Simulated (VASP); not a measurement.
Data:

```
CELL_PARAMETERS angstrom
      3.06391     0.00000     0.00000
      0.00000     3.06391     0.00000
      0.00000     0.00000     4.32959
ATOMIC_POSITIONS crystal
  Si 0.00000 0.00000 0.00000
  Si 0.50000 0.50000 0.50000
  C  0.50000 0.00000 0.25000
  C  0.00000 0.50000 0.75000
```

All values below come from LDA (Ceperley-Alder, Perdew-Zunger), VASP's LDA PAW potentials (set 64) (plane waves; VASP). Settings: 520 eV cut-off, 7×7×5 Γ-centred mesh, Gaussian smearing of 0.050 eV, potentials Si C.

Question: What does the run give for the energy per atom (σ→0), band gap (on the k-mesh)?

Answer: 
```yaml
band gap (on the k-mesh): 1.28 eV
energy per atom (σ→0): -8.321 eV/atom
```

Only differences to runs with the same potentials and settings are physical.

The compound is SiC in the zinc blende structure, in a four-atom tetragonal cell. An X point of the primitive cell folds onto Γ here, so the indirect Γ–X gap shows up at Γ and isn't a true direct gap. It was relaxed first. The start is the result of an earlier pass.
